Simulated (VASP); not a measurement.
These are LDA (Ceperley-Alder, Perdew-Zunger), VASP's LDA PAW potentials (set 64) (plane waves; VASP) values and carry that method's errors.

The input files of a VASP run:

INCAR:
```
LREAL = .FALSE.   # projection in real space or not
SIGMA = 0.05
LWAVE = .FALSE.
ICHARG = 11
EDIFF = 1E-7   # SCF stop (eV)
LCHARG = .FALSE.
SYSTEM = Mo
PREC = Accurate
ISMEAR = 0
NELM = 100
ALGO = Normal
LASPH = .TRUE.
LORBIT = 11   # lm-projected
ENCUT = 400
LMAXMIX = 4
```

KPOINTS:
```
k-points along high-symmetry lines
15
Line-mode
Reciprocal
  0.000000   0.000000   0.000000 ! GAMMA
  0.500000  -0.500000   0.500000 ! H

  0.500000  -0.500000   0.500000 ! H
  0.000000   0.000000   0.500000 ! N

  0.000000   0.000000   0.500000 ! N
  0.000000   0.000000   0.000000 ! GAMMA

  0.000000   0.000000   0.000000 ! GAMMA
  0.250000   0.250000   0.250000 ! P

  0.250000   0.250000   0.250000 ! P
  0.500000  -0.500000   0.500000 ! H

  0.250000   0.250000   0.250000 ! P
  0.000000   0.000000   0.500000 ! N
```

**POSCAR**
```
Mo
1.0
 -1.5571921062   1.5571921062   1.5571921062
  1.5571921062  -1.5571921062   1.5571921062
  1.5571921062   1.5571921062  -1.5571921062
Mo
1
Cart
  0.0000000000   0.0000000000   0.0000000000
```

POTCAR, in this order: Mo_sv (LDA.64 set). Program: vasp_std. Read from the step before: CHGCAR.

What VASP printed:

### OUTCAR
```
 ion  position               nearest neighbor table
   1  0.000  0.000  0.000-
  LATTYP: Found a body centered cubic cell.
 ALAT       =     3.1143842124
 Subroutine PRICEL returns:
 Original cell was already a primitive cell.
 Subroutine GETGRP returns: Found 48 space group operations
The static configuration has the point symmetry O_h .
The dynamic configuration has the point symmetry O_h .
 Subroutine INISYM returns: Found 48 space group operations
   k-points           NKPTS =     90   k-points in BZ     NKDIM =     90   number of bands    NBANDS=     11
   number of dos      NEDOS =    301   number of ions     NIONS =      1
   total plane-waves  NPLWV =   5832
   dimension x,y,z NGX =    18 NGY =   18 NGZ =   18
   dimension x,y,z NGXF=    36 NGYF=   36 NGZF=   36
   ions per type =               1
   PREC   = accura    normal or accurate (medium, high low for compatibility)
   ISTART =      0    job   : 0-new  1-cont  2-samecut
   ICHARG =     11    charge: 1-file 2-atom 10-const
   ISPIN  =      1    spin polarized calculation?
   LNONCOLLINEAR =      F non collinear calculations
   LSORBIT =      F    spin-orbit coupling
   INIWAV =      1    electr: 0-lowe 1-rand  2-diag
   ENCUT  =  400.0 eV  29.40 Ry    5.42 a.u.   4.40  4.40  4.40*2*pi/ulx,y,z
   NELM   =    100;   NELMIN=  2; NELMDL= -5     # of ELM steps
...
```

**OSZICAR**
```
       N       E                     dE             d eps       ncg     rms          rms(c)
DAV:   1     0.739155124566E+02    0.73916E+02   -0.72213E+03  2039   0.109E+03
DAV:   2    -0.119220345937E+02   -0.85838E+02   -0.82579E+02  2088   0.309E+02
DAV:   3    -0.129083146440E+02   -0.98628E+00   -0.97118E+00  2210   0.336E+01
DAV:   4    -0.129109018705E+02   -0.25872E-02   -0.25871E-02  2197   0.203E+00
DAV:   5    -0.129109169191E+02   -0.15049E-04   -0.15048E-04  2261   0.145E-01
DAV:   6    -0.129109170976E+02   -0.17849E-06   -0.17895E-06  2227   0.141E-02
DAV:   7    -0.129109171006E+02   -0.30325E-08   -0.26915E-08  1659   0.146E-03
   1 F= -.12910917E+02 E0= -.12910564E+02  d E =-.706918E-03
```

**OUTCAR**
```
 val. band max:       13.4264088259   @ k =   0.1071  -0.1071   0.1071

 cond. band min:      13.4569548167   @ k =   0.0000   0.0000   0.3929



 k-point     1 :       0.0000    0.0000    0.0000
  band No.  band energies     occupation
      1     -47.9189      2.00000
      2     -21.2745      2.00000
      3     -21.2745      2.00000
      4     -21.2745      2.00000
      5       5.6944      2.00000
      6      11.5835      2.00000
      7      11.5835      2.00000
      8      11.5835      2.00000
      9      14.7153      0.00000
     10      14.7153      0.00000
     11      27.9054      0.00000

 k-point     2 :       0.0357   -0.0357    0.0357
  band No.  band energies     occupation
      1     -47.9113      2.00000
      2     -21.3061      2.00000
      3     -21.2882      2.00000
      4     -21.2882      2.00000
      5       5.8133      2.00000
      6      11.5751      2.00000
      7      11.5751      2.00000
      8      11.6353      2.00000
      9      14.5519      0.00000
     10      14.7714      0.00000
     11      28.0558      0.00000

 k-point     3 :       0.0714   -0.0714    0.0714
  band No.  band energies     occupation
      1     -47.8890      2.00000
      2     -21.3917      2.00000
      3     -21.3279      2.00000
      4     -21.3279      2.00000
      5       6.1594      2.00000
      6      11.5602      2.00000
      7      11.5602      2.00000
      8      11.7896      2.00000
      9      14.0956      0.00000
     10      14.9349      0.00000
     11      28.4782      0.00000

 k-point     4 :       0.1071   -0.1071    0.1071
  band No.  band energies     occupation
      1     -47.8536      2.00000
      2     -21.5208      2.00000
      3     -21.3908      2.00000
      4     -21.3908      2.00000
      5       6.6998      2.00000
      6      11.5640      2.00000
      7      11.5640      2.00000
      8      12.0440      2.00000
      9      13.4264      1.27319
     10      15.1896      0.00000
...
```

The density is held fixed in this step, so its total energy and stress have no physical meaning. The occupations, too, come from the points on the path alone, not from a full mesh. Mo is a metal: the lines "val. band max" and "cond. band min" only sort the levels on the path by occupation and don't mark a band gap.

The compound is Mo in the bcc structure. It was relaxed first.
